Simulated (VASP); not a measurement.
WN (space group P-6m2): the measured cell of entry 1539264 of the Crystallography Open Database is

```yaml
crystal:
  lattice:
    - [2.89000, 0.00000, 0.00000]
    - [-1.44500, 2.50281, 0.00000]
    - [0.00000, 0.00000, 2.83000]
  atoms:
    - { symbol: N, position: [0.00000, 0.00000, 0.00000] }
    - { symbol: W, position: [0.33333, 0.66667, 0.50000] }
```

The numbers are results of r2SCAN+rVV10, VASP's PBE PAW potentials (set 64) (plane waves; VASP 6.6.1), not measurements. Numerical set-up: 520 eV cut-off, 16×16×14 Γ-centred mesh, tetrahedra with Blöchl corrections, potentials N W_sv.

The calculation is for a static lattice at zero pressure; the measurement, whose temperature isn't given here, holds thermal and zero-point expansion. The entry's conditions were not checked, so it may have been measured under pressure.

Task: How far does the relaxed conventional cell lie from the measured one?

Result: 
|  | measured | computed | difference |
|---|---|---|---|
| a (Å) | 2.890 | 2.853 | -1.3 % |
| c (Å) | 2.830 | 2.895 | +2.3 % |
| V (Å³/atom) | 10.23 | 10.20 | -0.3 % |

The structure comes from a measured WN entry (P-6m2) of the Crystallography Open Database, whose conditions weren't checked. It was relaxed first. Symmetry was kept, so distortions that lower it aren't found. The electron count is odd and the run is not spin-polarised, which forces a metal.
